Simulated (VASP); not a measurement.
Here is the system:

```yaml
crystal:
  lattice:
    - [0.00000, 2.19667, 2.19667]
    - [2.19667, 0.00000, 2.19667]
    - [2.19667, 2.19667, 0.00000]
  atoms:
    - { symbol: Hf, position: [0.00000, 0.00000, 0.00000] }
    - { symbol: N, position: [0.50000, 0.50000, 0.50000] }
```

All values below come from AM05 GGA, VASP's PBE PAW potentials (set 64) (plane waves; VASP). Numerical set-up: 520 eV cut-off, 14×14×14 Γ-centred mesh, first-order Methfessel-Paxton smearing of 0.10 eV, potentials Hf_pv N.

The job: HfN (rock salt), 2 atoms, AM05, static run, 520 eV, 14×14×14 Γ-centred mesh. Roughly how much core time does it take on a busy server core?

About 10 core-seconds (one run on a shared machine, a rough figure). It had 104 irreducible k-points, 11 bands, up to 588 plane waves and 13 electronic steps.

The compound is HfN in the rock salt structure. This cell is one point of a volume scan, at 0.94 of the reference volume.
